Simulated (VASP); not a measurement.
Input:

```
CELL_PARAMETERS angstrom
      0.00000     3.19198     3.19198
      3.19198     0.00000     3.19198
      3.19198     3.19198     0.00000
ATOMIC_POSITIONS crystal
  K  0.00000 0.00000 0.00000
  Cl 0.50000 0.50000 0.50000
```

Calculation: PBE GGA, VASP's PBE PAW potentials (set 64) (plane waves; VASP). Settings: 480 eV cut-off, 8×8×8 Γ-centred mesh, Gaussian smearing of 0.050 eV, potentials K_sv Cl.

Each row applies one change to this cell, which was relaxed at other settings and keeps the small stress of the first row; at a fixed cut-off the stress holds a Pulay part, so it need not integrate to ΔE exactly. Stress is in GPa, positive when the cell is compressed; gaps are those on the k-mesh, and 0.00 means metallic.

```json
[
 {"change": "none", "ΔE (meV/atom)": "0.0", "σxx": "-0.02", "σyy": "-0.02", "σzz": "-0.02", "largest shear component, with its sign (GPa)": "0.00", "gap (eV)": "5.04"},
 {"change": "biaxial strain of -1.5 % in the yz plane", "ΔE (meV/atom)": "…", "σxx": "…", "σyy": "…", "σzz": "…", "largest shear component, with its sign (GPa)": "…", "gap (eV)": "…"},
 {"change": "uniaxial strain of -1.0 % along z", "ΔE (meV/atom)": "0.5", "σxx": "0.04", "σyy": "0.04", "σzz": "0.37", "largest shear component, with its sign (GPa)": "0.00", "gap (eV)": "5.07"},
 {"change": "biaxial strain of +1.5 % in the yz plane", "ΔE (meV/atom)": "1.6", "σxx": "-0.20", "σyy": "-0.59", "σzz": "-0.59", "largest shear component, with its sign (GPa)": "0.00", "gap (eV)": "4.94"},
 {"change": "biaxial strain of -3.0 % in the yz plane", "ΔE (meV/atom)": "…", "σxx": "…", "σyy": "…", "σzz": "…", "largest shear component, with its sign (GPa)": "…", "gap (eV)": "…"},
 {"change": "shear strain γ_yz = -0.5 %", "ΔE (meV/atom)": "0.0", "σxx": "-0.02", "σyy": "-0.02", "σzz": "-0.02", "largest shear component, with its sign (GPa)": "0.03", "gap (eV)": "5.04"}
]
```

### Question
Complete the blanks.

### Answer

- biaxial strain of -3.0 % in the yz plane, ΔE (meV/atom): 9.4
- biaxial strain of -3.0 % in the yz plane, σxx: 0.38
- biaxial strain of -3.0 % in the yz plane, σyy: 1.60
- biaxial strain of -3.0 % in the yz plane, σzz: 1.60
- biaxial strain of -3.0 % in the yz plane, largest shear component, with its sign (GPa): 0.00
- biaxial strain of -3.0 % in the yz plane, gap (eV): 5.24
- biaxial strain of -1.5 % in the yz plane, ΔE (meV/atom): 2.3
- biaxial strain of -1.5 % in the yz plane, σxx: 0.18
- biaxial strain of -1.5 % in the yz plane, σyy: 0.70
- biaxial strain of -1.5 % in the yz plane, σzz: 0.70
- biaxial strain of -1.5 % in the yz plane, largest shear component, with its sign (GPa): 0.00
- biaxial strain of -1.5 % in the yz plane, gap (eV): 5.14

Failed runs are left out, and for metals the shear rows, which the mesh's noise covers.

The compound is KCl in the rock salt structure.
